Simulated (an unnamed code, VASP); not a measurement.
# Ta36N (N/Ta(110)): VASP beside the unnamed code, part 2 of 2

Aim: how closely do two programs agree when they are given the same cell, functional and k mesh? Of the first pair: The structure shown is the start of the unnamed-code relaxation below; VASP solves that cell, so the two are compared at the walk's first step.

VASP 6.6.1 and the unnamed code.

So far. Step 4 (Side by side): The forces differ by 3.4 meV/Å r.m.s., which is 0.5 % of the r.m.s. force of 0.666 eV/Å (both taken over all components). Where the cell holds vacuum, a pressure given here is an average over it and none of the material. Step 5 (unnamed code: relaxation, PBE): This is the run of step 2 again, met here at its other cell.

## 6. VASP: single point, PBE, relaxed atoms in a fixed cell, pair 2

Level of this step: PBE; plane waves and PAW (Ta_pv, N) (VASP).

The same cell, functional, mesh and smearing now go to VASP, with its own data sets.

INCAR reads:

```
SYSTEM = Ta36N
PREC = Accurate
ENCUT = 520
EDIFF = 1E-06
NELM = 120
ISMEAR = -1
SIGMA = 0.1
LREAL = Auto
ALGO = Normal
GGA = PE
NBANDS = 232
LASPH = .TRUE.
LORBIT = 11
LWAVE = .FALSE.
LCHARG = .FALSE.
ISIF = 2
LDIPOL = .TRUE.
IDIPOL = 3
DIPOL = 0.5 0.5 0.47
LVHAR = .TRUE.
GGA_COMPAT = .FALSE.
NELMDL = -8
KPAR = 4
```

POSCAR reads:

```
Ta36N
1.0
    7.0215703371     -4.9650000000      0.0000000000
    7.0215703371      4.9650000000      0.0000000000
    0.0000000000      0.0000000000     26.8379827710
Ta N
36 1
Direct
    0.0000000000      0.0000000000      0.3353456210
    0.1666666667      0.1666666667      0.4225549865
    0.9989365124      0.9989365124      0.5110775633
    0.1508771344      0.1508771344      0.5987375920
    0.0000000000      0.3333333333      0.3353456210
    0.1666666667      0.5000000000      0.4225549865
    0.0008083845      0.3311436001      0.5108925374
    0.1678756453      0.4907371480      0.5962481515
    0.0000000000      0.6666666667      0.3353456210
    0.1666666667      0.8333333333      0.4225549865
    0.9981951585      0.6677658832      0.5094673919
    0.1666044474      0.8212889997      0.5952396819
    0.3333333333      0.0000000000      0.3353456210
    0.5000000000      0.1666666667      0.4225549865
    0.3311436001      0.0008083845      0.5108925374
    0.4907371480      0.1678756453      0.5962481515
    0.3333333333      0.3333333333      0.3353456210
    0.5000000000      0.5000000000      0.4225549865
    0.3330829684      0.3330829684      0.5084146177
    0.5051834092      0.5051834092      0.5932461421
    0.3333333333      0.6666666667      0.3353456210
    0.5000000000      0.8333333333      0.4225549865
    0.3329495695      0.6657754530      0.5099644471
    0.5005379562      0.8310587414      0.5930398908
    0.6666666667      0.0000000000      0.3353456210
    0.8333333333      0.1666666667      0.4225549865
    0.6677658832      0.9981951585      0.5094673919
    0.8212889997      0.1666044474      0.5952396819
    0.6666666667      0.3333333333      0.3353456210
    0.8333333333      0.5000000000      0.4225549865
    0.6657754530      0.3329495695      0.5099644471
    0.8310587414      0.5005379562      0.5930398908
    0.6666666667      0.6666666667      0.3353456210
    0.8333333333      0.8333333333      0.4225549865
    0.6664109830      0.6664109830      0.5092382702
    0.8327654625      0.8327654625      0.5939026570
    0.2794028646      0.2794028646      0.6326644873
```

KPOINTS reads:

```
Automatic mesh
0
Gamma
4 4 1
0 0 0
```

PAW data sets: Ta_pv and N (PBE family, release 64).

Started as:

```bash
mpirun -np 4 vasp_std
```

Log:

```text
[... set-up lines as in an earlier step ...]
 entering main loop
       N       E                     dE             d eps       ncg     rms          rms(c)
DAV:   1     0.360799467094E+04    0.36080E+04   -0.22301E+05  4160   0.151E+03
DAV:   2    -0.231650134908E+03   -0.38396E+04   -0.37716E+04  3688   0.404E+02
DAV:   3    -0.439408671775E+03   -0.20776E+03   -0.19626E+03  4232   0.758E+01
DAV:   4    -0.451121417432E+03   -0.11713E+02   -0.11216E+02  4096   0.145E+01
[...]
DAV:  42    -0.416096923731E+03   -0.22931E-05   -0.51485E-08  1864   0.376E-04    0.152E-04
DAV:  43    -0.416096924759E+03   -0.10282E-05   -0.34858E-08  1824   0.213E-04    0.147E-04
DAV:  44    -0.416096925007E+03   -0.24772E-06   -0.84007E-09  1792   0.177E-04
   1 F= -.41609693E+03 E0= -.41528422E+03  d E =-.162542E+01
```

Hardware: 4 MPI ranks of AMD EPYC 9R45 (Zen 5), shared host.

Parts of OUTCAR (step 6):

```text
  Total      -19.4245037    -20.9287216     -8.8514637      0.0000000      0.0000000      0.0307408
  in kB      -16.6313362    -17.9192535     -7.5786579      0.0000000      0.0000000      0.0263204
  external PRESSURE =     -14.0430826 kB  Pullay stress =       0.0000000 kB

 POSITION                                       TOTAL-FORCE (eV/Angst)
 -----------------------------------------------------------------------------------
      0.00000      0.00000      9.00000         0.027636      0.000000      0.421444
      2.34052      0.00000     11.34052        -0.044063      0.000000     -0.278169
     14.02821      0.00000     13.71629        -0.010575      0.000000      0.007338
      2.11879      0.00000     16.06891        -0.047704      0.000000     -0.025480
      2.34052      1.65500      9.00000        -0.010058     -0.016041      0.404716
      4.68105      1.65500     11.34052        -0.016368      0.034103     -0.429737
      2.33082      1.64011     13.71133         0.002880      0.001179      0.006263
      4.62450      1.60301     16.00210         0.023713      0.064191     -0.023257
      4.68105      3.31000      9.00000         0.001052     -0.019094      0.434996
      7.02157      3.31000     11.34052        -0.023106     -0.021125     -0.373410
     11.69766     -1.64058     13.67308        -0.005944     -0.004215      0.011465
      6.93656      3.25051     15.97503        -0.002288      0.000530     -0.000654
      2.34052     -1.65500      9.00000        -0.010058      0.016041      0.404716
      4.68105     -1.65500     11.34052        -0.016368     -0.034103     -0.429737
[...]
-----------------------------------------------------------------------------------
    total drift:                                0.002168      0.000000      0.001032

  FREE ENERGIE OF THE ION-ELECTRON SYSTEM (eV)
  ---------------------------------------------------
  free  energy   TOTEN  =      -416.0969250068 eV

  energy  without entropy=     -414.4715090715  energy(sigma->0) =     -415.28421704

[... 1 part as in an earlier step ...]

[... 1 further part left out ...]
[key lines of the parts left out:]
E-fermi :  -0.9825
```

## 7. Differences

What differs besides the data sets and the points named for the pairs above, as far as they apply: the data sets hold 473 valence electrons in the unnamed code (on its PAW soft_1 files) and 401 in VASP. Total energies have different zeros and are not compared.

The two programs side by side:

```
                                   quantity  unnamed  VASP  difference
 work function, lower of the two faces (eV)    4.68  4.68        0.00
work function, higher of the two faces (eV)    4.79  4.79        0.00
```

Forces on 10 of the 37 atoms, those with the largest forces and the largest differences (eV/Å; atoms numbered as in POSCAR):

```csv
atom,"unnamed code x, y, z","VASP x, y, z"
Ta4,"0.008, 0.000, 0.000","-0.048, 0.000, -0.025"
Ta9,"0.003, -0.019, 0.437","0.001, -0.019, 0.435"
Ta16,"0.000, -0.014, 0.000","0.024, -0.064, -0.023"
Ta18,"0.018, 0.000, -0.525","0.018, 0.000, -0.532"
Ta22,"0.074, 0.035, -0.454","0.075, 0.035, -0.461"
Ta25,"0.003, 0.019, 0.437","0.001, 0.019, 0.435"
Ta30,"0.074, -0.035, -0.454","0.075, -0.035, -0.461"
Ta33,"-0.009, 0.000, 0.438","-0.009, 0.000, 0.436"
Ta34,"-0.040, 0.000, -0.485","-0.039, 0.000, -0.491"
N37,"0.011, 0.000, -0.012","0.018, 0.000, 0.070"
```

The forces differ by 13 meV/Å r.m.s., which is 7.5 % of the r.m.s. force of 0.172 eV/Å (both taken over all components). Where the cell holds vacuum, a pressure given here is an average over it and none of the material.

## 8. Summary of results

| Quantity | Value |
| --- | --- |
| r.m.s. force difference (single point, PBE, start cell, pair 1) | 0.51 % of the r.m.s. force |
| r.m.s. force difference (single point, PBE, relaxed atoms in a fixed cell, pair 2) | 13 meV/Å |

In words: The r.m.s. force difference is 13 meV/Å (single point, PBE, relaxed atoms in a fixed cell, pair 2), beyond the 12 meV/Å picked in this series as the mark of a large difference. The data sets hold unlike numbers of valence electrons (473 in the unnamed code and 401 in VASP), so part of the differences may come from the potentials. What causes the difference of the single point, PBE, relaxed atoms in a fixed cell, pair 2 pair stays open here. Such differences can come from data sets, numerical settings and the points named under the comparisons, not from the functional's error against experiment.

[Lines on the potential files, build, host, timing and source positions are cut from VASP's logs without a mark.]

[Logs are printed without paths, hosts, clocks, repeated set-up lines and the standing remarks that a program may print on its own settings, such as how far it seeks lower states.]

[Hosts, paths, dates, database ids (printed as entryN), source tags and the programs' standing remarks are cut or masked in the printed files.]

[VASP runs that did not converge can be left out without a line of their own.]
